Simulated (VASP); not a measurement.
## FeBiO₃ (relaxed from the 2H-BaNiO3 structure, space group P6_3/mmc): computed properties

Computed with PBEsol GGA, VASP's PBE PAW potentials (set 64) (plane waves; VASP).

For FeBiO₃, the space group comes out as P6_3/mmc (194), the cell is a = 5.250 Å, b = 5.250 Å, c = 4.612 Å, α = 90.00°, β = 90.00°, γ = 120.00° and the volume per atom comes out as 11.01 Å³/atom. The band gap (over mesh and band path) is none (metal, semimetal or under 0.01 eV), the cell moment is 1.13 μB and the density is 9.44 g/cm³.

```xyz
10
Lattice="5.2503 0.0000 0.0000 -2.6251 4.5469 0.0000 0.0000 0.0000 4.6122" Properties=species:S:1:pos:R:3 pbc="T T T"
Bi     0.0000     3.0312     3.4591
Bi     2.6251     1.5156     1.1530
Fe     0.0000     0.0000     0.0000
Fe     0.0000     0.0000     2.3061
O      0.0000     1.4979     1.1530
O      1.3279     3.7979     1.1530
O     -1.3279     3.7979     1.1530
O      2.6251     3.0490     3.4591
O      1.2972     0.7489     3.4591
O      3.9531     0.7489     3.4591
```
Starting moments (μB, in the order of the record's atoms Bi Bi Fe Fe O O O O O O): 0.0 0.0 0.5 0.5 0.0 0.0 0.0 0.0 0.0 0.0.

The moments were started parallel and small, and the run ended in a low-spin state with about 0.5 μB on each Fe. High-spin iron, as in the known antiferromagnetic, insulating phase of BiFeO₃, and other spin orders were not tried in this run, so the volume, moment and missing gap hold for this low-spin state only. Unless said otherwise, spin-orbit coupling is left out, though it shifts the bands of the heavy elements here.

The structure was generated: FeBiO3 was put into the 2H-BaNiO3 type (P6_3/mmc), which need not be its known phase. It was relaxed first, which changed the volume by -15 %. Symmetry was kept, so distortions that lower it aren't found.
